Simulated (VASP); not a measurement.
Output of a VASP run:

OSZICAR:
```
       N       E                     dE             d eps       ncg     rms          rms(c)
DAV:   1     0.679938804247E+02    0.67994E+02   -0.56650E+03  1326   0.894E+02
DAV:   2    -0.474428119780E+01   -0.72738E+02   -0.69723E+02  1734   0.146E+02
DAV:   3    -0.929593072945E+01   -0.45516E+01   -0.45207E+01  1576   0.414E+01
DAV:   4    -0.938328969604E+01   -0.87359E-01   -0.87296E-01  1776   0.692E+00
DAV:   5    -0.938442000628E+01   -0.11303E-02   -0.11303E-02  1622   0.687E-01    0.129E+01
DAV:   6    -0.936800652661E+01    0.16413E-01   -0.19948E-02  1426   0.968E-01    0.814E+00
DAV:   7    -0.936586034429E+01    0.21462E-02   -0.41659E-02  1406   0.143E+00    0.303E-01
DAV:   8    -0.936517352728E+01    0.68682E-03   -0.77849E-03  1376   0.574E-01    0.173E-01
DAV:   9    -0.936520711098E+01   -0.33584E-04   -0.22410E-04  1655   0.114E-01    0.118E-01
DAV:  10    -0.936524939336E+01   -0.42282E-04   -0.49911E-05  1361   0.511E-02    0.267E-02
DAV:  11    -0.936524314516E+01    0.62482E-05   -0.22478E-05  1376   0.327E-02    0.185E-02
DAV:  12    -0.936524333193E+01   -0.18676E-06   -0.23590E-06  1004   0.101E-02
   1 F= -.93652433E+01 E0= -.93652433E+01  d E =-.101814E-12
```

OUTCAR:
```
------------------------ aborting loop because EDIFF is reached ----------------------------------------
  FORCE on cell =-STRESS in cart. coord.  units (eV):
  Direction    XX          YY          ZZ          XY          YZ          ZX
  --------------------------------------------------------------------------------------
  Total        1.5072545      1.8562820      2.0082528      0.1253475      0.2344901     -0.2120041
  in kB       24.3193283     29.9508353     32.4028621      2.0224626      3.7834639     -3.4206553
  external PRESSURE =      28.8910086 kB  Pullay stress =       0.0000000 kB
  volume of cell :       99.30
      direct lattice vectors                 reciprocal lattice vectors
     2.199541000 -3.781205000  0.000000000     0.227320155 -0.132232979  0.000000000
     2.199541000  3.781205000  0.000000000     0.227320155  0.132232979  0.000000000
     0.000000000  0.000000000  5.969711000     0.000000000  0.000000000  0.167512297
 POSITION                                       TOTAL-FORCE (eV/Angst)
 -----------------------------------------------------------------------------------
      0.57848      0.99446      3.97981         0.271780      0.390444      0.021057
      3.24212      0.00000      0.00000        -0.301541     -0.023730      0.056406
      0.63885     -0.99446      1.98990         0.029761     -0.366714     -0.077463
 -----------------------------------------------------------------------------------
    total drift:                               -0.000019      0.000036     -0.000035
  FREE ENERGIE OF THE ION-ELECTRON SYSTEM (eV)
  ---------------------------------------------------
  free  energy   TOTEN  =        -9.3652433319 eV

  energy  without entropy=       -9.3652433319  energy(sigma->0) =       -9.36524333
```
(Selected blocks of OUTCAR.)

**POSCAR**
```
Te
1
    2.1995410000    -3.7812050000     0.0000000000
    2.1995410000     3.7812050000     0.0000000000
    0.0000000000     0.0000000000     5.9697110000
Te
3
Direct
  0.0000000000   0.2630000000   0.6666670000
  0.7370000000   0.7370000000   0.0000000000
  0.2767230000   0.0137230000   0.3333330000
```

Write an INCAR and KPOINTS that could have produced this output.

One answer among several that fit: the input of the run itself, PBE GGA, plane waves, VASP's PBE PAW potentials (set 64).

**INCAR**
```
ALGO  =  Normal
EDIFF  =  1E-6
ENCUT  =  400
GGA  =  PE
ISIF  =  2
ISMEAR  =  0
LASPH  =  .True.
LCHARG  =  .False.
LMAXMIX  =  4
LREAL  =  .False.
LWAVE  =  .False.
NELM  =  100
PREC  =  Accurate
SIGMA  =  0.05
SYSTEM  =  Te
```

**KPOINTS**
```
Automatic mesh
0
Gamma
 5 5 4
```

POTCAR, in this order: Te (PBE.64 set). Program: vasp_std.

The compound is Te in the trig structure. The cell was not relaxed at this level, atoms are displaced from their ideal sites.
